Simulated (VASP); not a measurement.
Input:

```
MnF2
1.0
    4.61558     0.00000     0.00000
    0.00000     4.61558     0.00000
    0.00000     0.00000     3.22430
Mn F
2 4
Direct
  0.00000   0.00000   0.00000
  0.50000   0.50000   0.50000
  0.30341   0.30341   0.00000
  0.80341   0.19659   0.50000
  0.19659   0.80341   0.50000
  0.69659   0.69659   0.00000
```
Starting moments (μB, in the order of the record's atoms Mn Mn F F F F): 4.5 -4.5 0.0 0.0 0.0 0.0.

Calculation: PBE GGA, VASP's PBE PAW potentials (set 64) (plane waves; VASP). Settings: 620 eV cut-off, 5×5×7 Γ-centred mesh, Gaussian smearing of 0.050 eV, potentials Mn_pv F.

Energy and stress use the plane-wave basis of the starting cell.

### Question
The ions, cell shape and volume at an external pressure of 30.0 GPa are relaxed. Predict the relaxed structure.

### Answer

```
MnF2
1.0
    4.50998     0.00000     0.00000
    0.00000     4.50998     0.00000
    0.00000     0.00000     3.19985
Mn F
2 4
Direct
  0.00000   0.00000   0.00000
  0.50000   0.50000   0.50000
  0.30406   0.30406   0.00000
  0.80406   0.19594   0.50000
  0.19594   0.80406   0.50000
  0.69594   0.69594   0.00000
```
Space group P4_2/mnm (136), at a tolerance of 0.03 Å. The cell ends with 0.00 μB, on the sites 4.44 -4.44 -0.03 0.03 0.03 -0.03 μB.

### Question
How do energy and volume change from the first to the last step?

### Answer
The energy (σ→0) changes by +92.5 meV/atom and the volume by -5.2 %, in 10 ionic steps.

| step | E(σ→0) (eV) | max force (eV/Å) | pressure (GPa) | volume (Å³) |
|---|---|---|---|---|
| 1 | -38.7629 | 0.014 | 19.97 | 68.69 |
| 2 | -37.4743 | 0.078 | 41.86 | 61.81 |
| 3 | -38.2161 | 0.040 | 29.91 | 65.15 |
| 4 | -38.2030 | 0.041 | 30.13 | 65.08 |
| 5 | -38.1988 | 0.028 | 30.10 | 65.05 |
| 6 | -38.1938 | 0.089 | 30.12 | 65.02 |
| 7 | -38.1960 | 0.065 | 30.14 | 65.03 |
| 8 | -38.2115 | 0.050 | 29.84 | 65.11 |
| 9 | -38.2290 | 0.034 | 29.50 | 65.20 |
| 10 | -38.2080 | 0.013 | 29.85 | 65.08 |

The compound is MnF2 in the rutile structure. This run relaxes it under an external pressure of 30 GPa, where rutile is a hypothetical phase: real MnF2 turns into denser structures at much lower pressure. Symmetry was kept, so distortions that lower it aren't found.
